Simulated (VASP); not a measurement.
# ZnPt3 (Pm-3n) in VASP: single point with PBEsol

Aim: the single point of ZnPt3 with PBEsol.

Everything below comes from runs of VASP 6.6.1. Logs are shortened: lines on timing, memory, paths and dates and some standing lists are left out, and cuts for length are marked.

## (1) The cell of the first run

The structure is cubic, space group Pm-3n (No. 223). Conventional cell: a = 4.663 Å, b = 4.663 Å, c = 4.663 Å, α = 90.00°, β = 90.00°, γ = 90.00°. Zn (site symmetry m-3) has 12 Pt at 2.61 Å within 3.4 Å. Pt (site symmetry -4m2) has 10 Pt at 2.33 to 2.86 Å and 4 Zn at 2.61 Å within 3.1 Å.

## (2) Single point, PBEsol

INCAR reads:

```
PREC     = Accurate       # precision mode
ENCUT    = 500            # plane-wave cutoff, eV
EDIFF    = 1E-6           # SCF threshold, eV
ISMEAR   = -1             # smearing method
SIGMA    = 0.1            # smearing width, eV
LREAL    = False          # projectors in reciprocal space
LASPH    = True           # aspherical terms in the spheres
NELM     = 120            # most SCF steps
ALGO     = Normal         # electronic algorithm
ISIF     = 2              # what is computed and relaxed
LWAVE    = False          # write WAVECAR
LCHARG   = False          # write CHGCAR
GGA      = PS             # functional
NBANDS   = 52             # bands
GGA_COMPAT= False
```

KPOINTS reads:

```
regular mesh
0
Gamma
  7 7 7
```

POSCAR reads:

```
ZnPt3
1.0
    4.6633050000      0.0000000000      0.0000000000
    0.0000000000      4.6633050000      0.0000000000
    0.0000000000      0.0000000000      4.6633050000
Zn Pt
2 6
Direct
    0.0000000000      0.0000000000      0.0000000000
    0.5000000000      0.5000000000      0.5000000000
    0.2500000000      0.0000000000      0.5000000000
    0.5000000000      0.7500000000      0.0000000000
    0.7500000000      0.0000000000      0.5000000000
    0.5000000000      0.2500000000      0.0000000000
    0.0000000000      0.5000000000      0.7500000000
    0.0000000000      0.5000000000      0.2500000000
```

Potentials or basis: VASP PAW PBE potentials, release 64 (Zn, Pt).

On the command line:

```bash
> cat potpaw_PBE.64/Zn/POTCAR potpaw_PBE.64/Pt/POTCAR > POTCAR
> mpirun -np 1 vasp_std > vasp.out
```

OUTCAR:

```text
PREC = Accurate
   ENCUT = 500
   EDIFF = 1E-6
   ISMEAR = -1
   LREAL = False
   LASPH = True
   NELM = 120
   ISIF = 2
   GGA = PS

 ion  position               nearest neighbor table
   1  0.000  0.000  0.000-   3 2.61   4 2.61   5 2.61   6 2.61   7 2.61   8 2.61   3 2.61   5 2.61
                             7 2.61   8 2.61   4 2.61   6 2.61
   2  0.500  0.500  0.500-   3 2.61   4 2.61   5 2.61   6 2.61   7 2.61   8 2.61   4 2.61   6 2.61
                             3 2.61   5 2.61   7 2.61   8 2.61
   3  0.250  0.000  0.500-   5 2.33   5 2.33   1 2.61   1 2.61   2 2.61   2 2.61   8 2.86   4 2.86
                             4 2.86   6 2.86   6 2.86   7 2.86   8 2.86   7 2.86
   4  0.500  0.750  0.000-   6 2.33   6 2.33   1 2.61   2 2.61   2 2.61   1 2.61   8 2.86   5 2.86
                             3 2.86   5 2.86   3 2.86   7 2.86   7 2.86   8 2.86
   5  0.750  0.000  0.500-   3 2.33   3 2.33   1 2.61   1 2.61   2 2.61   2 2.61   8 2.86   4 2.86
                             4 2.86   6 2.86   6 2.86   7 2.86   8 2.86   7 2.86
   6  0.500  0.250  0.000-   4 2.33   4 2.33   1 2.61   2 2.61   2 2.61   1 2.61   8 2.86   3 2.86
                             3 2.86   5 2.86   5 2.86   7 2.86   7 2.86   8 2.86
   7  0.000  0.500  0.750-   8 2.33   8 2.33   1 2.61   2 2.61   1 2.61   2 2.61   3 2.86   4 2.86
                             5 2.86   3 2.86   5 2.86   6 2.86   4 2.86   6 2.86
   8  0.000  0.500  0.250-   7 2.33   7 2.33   1 2.61   2 2.61   1 2.61   2 2.61   3 2.86   4 2.86
                             5 2.86   3 2.86   5 2.86   6 2.86   4 2.86   6 2.86

  LATTYP: Found a simple cubic cell.
 ALAT       =     4.6633050000

  Lattice vectors:

 A1 = (   4.6633050000,   0.0000000000,   0.0000000000)
 A2 = (   0.0000000000,   4.6633050000,   0.0000000000)
 A3 = (   0.0000000000,   0.0000000000,   4.6633050000)

Analysis of symmetry for initial positions (statically):
=====================================================================
 Subroutine PRICEL returns:
 Original cell was already a primitive cell.

 Routine SETGRP: Setting up the symmetry group for a
 simple cubic supercell.

 Subroutine GETGRP returns: Found 48 space group operations
 (whereof 24 operations were pure point group operations)
 out of a pool of 48 trial point group operations.

The static configuration has the point symmetry T_h .
 The point group associated with its full space group is O_h .

Analysis of symmetry for dynamics (positions and initial velocities):
=====================================================================
 Subroutine PRICEL returns:
 Original cell was already a primitive cell.

[... 122 lines left out ...]
   ISYM   =      2    0-nonsym 1-usesym 2-fastsym
   POTIM  = 0.5000    time-step for ionic-motion
   TEBEG  =    0.0;   TEEND  =   0.0 temperature during run
   PSTRESS=    0.0 pullay stress
   NELECT =      84.0000    total number of electrons
   NUPDOWN=      -1.0000    fix difference up-down
   EMIN   =  10.00;   EMAX   =-10.00  energy-range for DOS
   EFERMI =   0.00;   METHOD = LEGACY
   ISMEAR =    -1;   SIGMA  =   0.10  broadening in eV -4-tet -1-fermi 0-gaus
   EFERMI_NEDOS =   21; number of points for ismear=-14 and -15
   IALGO  =     38    algorithm
   IMIX   =      4    mixing-type and parameters
     AMIX     =   0.40;   BMIX     =  1.00
     AMIX_MAG =   1.60;   BMIX_MAG =  1.00
  volume/ion in A,a.u.               =      12.68        85.54
  Fermi-wavevector in a.u.,A,eV,Ry     =   1.537473  2.905402 32.161759  2.363823
  Thomas-Fermi vector in A             =   2.643977
   LORBIT       =      0    0 simple, 1 ext, 2 COOP (PROOUT), +10 PAW based schemes
   GGA     = PS    functional components
   LHFCALC =     F    Hartree Fock is set to
   AEXX    =    0.0000 exact exchange contribution
   IVDW    =     0    specifies the selected vdW correction
   LEPSILON=     F    determine dielectric tensor
   LRPA    =     F    only Hartree local field effects (RPA)
 non-spin polarized calculation
  energy-cutoff  :      500.00
  volume of cell :      101.41
 maximum number of plane-waves:      2594
 NGX is ok and might be reduce to    36
   NGX = 17   NGY = 17   NGZ = 17

 number of electron      83.9999923 magnetization

 Free energy of the ion-electron system (eV)
  ---------------------------------------------------
  ext. energy  EPLUGINS =         0.00000000
  ---------------------------------------------------
  free energy    TOTEN  =       -40.86670236 eV

  energy without entropy =      -40.64291701  energy(sigma->0) =      -40.75480968

 E-fermi :  11.8692     XC(G=0): -14.1801

 val. band max:       11.8643532549   @ k =   0.2857   0.1429   0.1429
 cond. band min:      11.8898675084   @ k =   0.4286   0.0000   0.0000
 fundamental gap:      0.0255142535
 Fermi energy:        11.8692107275

 k-point     1 :       0.0000    0.0000    0.0000
  band No.  band energies     occupation
      1      -0.1701      2.00000
      2       2.7502      2.00000
      3       2.7502      2.00000
      4       3.8682      2.00000
      5       3.9413      2.00000
      6       3.9413      2.00000
[... 1089 lines left out ...]
     51      22.5212      0.00000
     52      22.5212      0.00000

------------------------ aborting loop because EDIFF is reached ----------------------------------------

  FORCE on cell =-STRESS in cart. coord.  units (eV):
  Direction    XX          YY          ZZ          XY          YZ          ZX
  --------------------------------------------------------------------------------------
  -------------------------------------------------------------------------------------
  Total       41.2210047     41.2210047     41.2210047     -0.0000000      0.0000000      0.0000000
  in kB      651.2499339    651.2499339    651.2499339     -0.0000000      0.0000000      0.0000000
  external PRESSURE =     651.2499339 kB  Pullay stress =       0.0000000 kB

 VOLUME and BASIS-vectors are now :
 -----------------------------------------------------------------------------
  energy-cutoff  :      500.00
  volume of cell :      101.41
      direct lattice vectors                 reciprocal lattice vectors
     4.663305000  0.000000000  0.000000000     0.214440188  0.000000000  0.000000000
     0.000000000  4.663305000  0.000000000     0.000000000  0.214440188  0.000000000
     0.000000000  0.000000000  4.663305000     0.000000000  0.000000000  0.214440188

 POSITION                                       TOTAL-FORCE (eV/Angst)
 -----------------------------------------------------------------------------------
      0.00000      0.00000      0.00000         0.000000      0.000000      0.000000
      2.33165      2.33165      2.33165         0.000000      0.000000      0.000000
      1.16583      0.00000      2.33165        -0.000000     -0.000000      0.000000
      2.33165      3.49748      0.00000         0.000000     -0.000000     -0.000000
      3.49748      0.00000      2.33165         0.000000      0.000000     -0.000000
      2.33165      1.16583      0.00000         0.000000      0.000000      0.000000
      0.00000      2.33165      3.49748        -0.000000      0.000000      0.000000
      0.00000      2.33165      1.16583         0.000000     -0.000000      0.000000
 -----------------------------------------------------------------------------------
    total drift:                                0.000000      0.000000      0.000000

  FREE ENERGIE OF THE ION-ELECTRON SYSTEM (eV)
  ---------------------------------------------------
  free  energy   TOTEN  =       -40.8667023557 eV

  energy  without entropy=      -40.6429170127  energy(sigma->0) =      -40.75480968
```

stdout:

```text
POSCAR found type information on POSCAR ZnPt
 POSCAR found :  2 types and       8 ions
 scaLAPACK will be used
 -----------------------------------------------------------------------------
|                                                                             |
|                                                                             |
|     You enforced a specific xc type in the INCAR file but a different       |
|     I HOPE YOU KNOW WHAT YOU ARE DOING!                                     |
|                                                                             |
 -----------------------------------------------------------------------------

 LDA part: xc-table for (Slater+PW92), standard interpolation
 POSCAR, INCAR and KPOINTS ok, starting setup
 FFT: planning ... GRIDC
 FFT: planning ... GRID_SOFT
 FFT: planning ... GRID
 WAVECAR not read
 entering main loop
```

Run time: 3.3 min. Hardware: 1 thread of Intel Xeon 8259CL, shared host; peak memory 0.25 GiB.

What came out:

| Property | Result |
| --- | --- |
| Free energy | -40.8667 eV |
| Pressure | 65.1 GPa |
| Band gap on the k mesh | zero (bands 42 and 43 overlap by 1.74 eV) |

Caveat: the cell stands under pressure; the PAW data sets were made with another functional, which shifts forces and pressure a little; spin-orbit coupling is left out, which moves the levels of the heavy elements.

The gap in the log of VASP goes by the Fermi energy; the results here count the filled bands.